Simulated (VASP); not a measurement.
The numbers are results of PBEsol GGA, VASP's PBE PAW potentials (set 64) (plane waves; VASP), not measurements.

A VASP calculation is set up with these files.

**KPOINTS**
```
k-points along high-symmetry lines
8
Line-mode
Reciprocal
  0.000000   0.000000   0.000000 ! GAMMA
 -0.500000  -0.500000   0.000000 ! Y

 -0.500000  -0.500000   0.000000 ! Y
 -0.625000  -0.375000   0.000000 ! C_0

 -0.375000   0.375000   0.000000 ! SIGMA_0
  0.000000   0.000000   0.000000 ! GAMMA

  0.000000   0.000000   0.000000 ! GAMMA
  0.500000   0.500000   0.500000 ! Z

  0.500000   0.500000   0.500000 ! Z
  0.125000   0.875000   0.500000 ! A_0

 -0.125000   0.125000   0.500000 ! E_0
  0.000000   0.000000   0.500000 ! T

  0.000000   0.000000   0.500000 ! T
 -0.500000  -0.500000   0.000000 ! Y

  0.000000   0.000000   0.000000 ! GAMMA
 -0.500000   0.000000   0.000000 ! S

 -0.500000   0.000000   0.000000 ! S
  0.000000   0.500000   0.500000 ! R

  0.000000   0.500000   0.500000 ! R
  0.500000   0.500000   0.500000 ! Z

  0.500000   0.500000   0.500000 ! Z
  0.000000   0.000000   0.500000 ! T
```

File POSCAR:
```
Ga4As3Sb
5.784670
 -0.0013121599   0.9986404492   0.9999999435
  0.9986404492  -0.0013121599   0.9999999435
  0.4986641447   0.4986641447   0.0000000000
Ga Sb As
4 1 3
Cartesian
  0.9973282894   0.9973282894   1.9800866581
  1.0064822708   1.4868384526   1.5082679949
  1.4868384526   1.0064822708   1.5082679949
  0.9973282895   0.9973282895   1.0016226354
  0.2493320723   0.2493320723   0.2515263140
  0.7485169544   0.2488113350   0.7499296730
  0.2488113350   0.7485169544   0.7499296730
  0.7479962170   0.7479962170   1.2503685482
```

**INCAR**
```
SYSTEM = Ga4As3Sb
PREC = Accurate
ENCUT = 400
EDIFF = 1E-7
NELM = 100
ALGO = Normal
LREAL = .FALSE.
LASPH = .TRUE.
ISMEAR = 0
SIGMA = 0.05
GGA = PS
LMAXMIX = 4
LWAVE = .FALSE.
LCHARG = .FALSE.
LORBIT = 11
ICHARG = 11
```

POTCAR, in this order: Ga_d Sb As (PBE.64 set). Program: vasp_std. Read from the step before: CHGCAR.

The resulting files:

### OSZICAR
```
       N       E                     dE             d eps       ncg     rms          rms(c)
DAV:   1     0.551779986641E+03    0.55178E+03   -0.28822E+04  7794   0.199E+03
DAV:   2     0.507699801377E+02   -0.50101E+03   -0.48965E+03  8243   0.511E+02
DAV:   3    -0.283582756556E+02   -0.79128E+02   -0.76674E+02  8745   0.155E+02
DAV:   4    -0.331853418853E+02   -0.48271E+01   -0.47659E+01  9133   0.390E+01
DAV:   5    -0.333410686994E+02   -0.15573E+00   -0.15508E+00  9203   0.652E+00
DAV:   6    -0.333481456321E+02   -0.70769E-02   -0.70746E-02 11303   0.138E+00
DAV:   7    -0.333482473321E+02   -0.10170E-03   -0.10169E-03  9856   0.144E-01
DAV:   8    -0.333482495727E+02   -0.22405E-05   -0.22408E-05 11272   0.249E-02
DAV:   9    -0.333482496070E+02   -0.34366E-07   -0.34216E-07  7006   0.255E-03
   1 F= -.33348250E+02 E0= -.33347177E+02  d E =-.214423E-02
```

### OUTCAR
```
 val. band max:        4.2752013368   @ k =  -0.0714   0.0000   0.0000

 cond. band min:       4.2834392470   @ k =  -0.0536   0.0536   0.0000



 k-point     1 :       0.0000    0.0000    0.0000
  band No.  band energies     occupation
      1     -10.9592      2.00000
      2     -10.9320      2.00000
      3     -10.8992      2.00000
      4     -10.8581      2.00000
      5     -10.8503      2.00000
      6     -10.8239      2.00000
      7     -10.8092      2.00000
      8     -10.7930      2.00000
      9     -10.7619      2.00000
     10     -10.7576      2.00000
     11     -10.7553      2.00000
     12     -10.7209      2.00000
     13     -10.7135      2.00000
     14     -10.7123      2.00000
     15     -10.7049      2.00000
     16     -10.6584      2.00000
     17     -10.6461      2.00000
     18     -10.6239      2.00000
     19     -10.5813      2.00000
     20     -10.5709      2.00000
     21      -8.4293      2.00000
     22      -6.9627      2.00000
     23      -6.6626      2.00000
     24      -5.4485      2.00000
     25      -2.7903      2.00000
     26      -2.5625      2.00000
     27      -2.4839      2.00000
     28       1.3608      2.00000
     29       1.3674      2.00000
     30       2.6697      2.00000
     31       2.8371      2.00000
     32       2.8627      2.00000
     33       3.0627      2.00000
     34       3.9672      2.00000
     35       4.0891      2.00000
     36       4.1359      1.99995
     37       4.2975      0.62223
     38       4.6019      0.00000
     39       5.0761      0.00000
     40       5.4032      0.00000
     41       5.7375      0.00000
     42       7.4945      0.00000
     43       7.4971      0.00000

 k-point     2 :      -0.0714   -0.0714    0.0000
  band No.  band energies     occupation
      1     -10.9589      2.00000
      2     -10.9319      2.00000
      3     -10.8991      2.00000
      4     -10.8581      2.00000
      5     -10.8503      2.00000
      6     -10.8245      2.00000
...
```

The density is held fixed in this step, so its total energy and stress have no physical meaning. The band edges printed at the top of OUTCAR are split at the Fermi level, which cuts into the valence band, so they don't give the gap: 4.2834 eV is the top of band 36, the highest valence band, and the lowest conduction state on the path is band 37 at Γ, at 4.2975 eV. PBEsol underestimates the gaps of such semiconductors. Unless said otherwise, spin-orbit coupling is left out, though it shifts the bands of the heavy elements here.

The structure was generated: Ga4As3Sb was put into an ordered model structure (Amm2), which need not be its known phase. It was relaxed first.
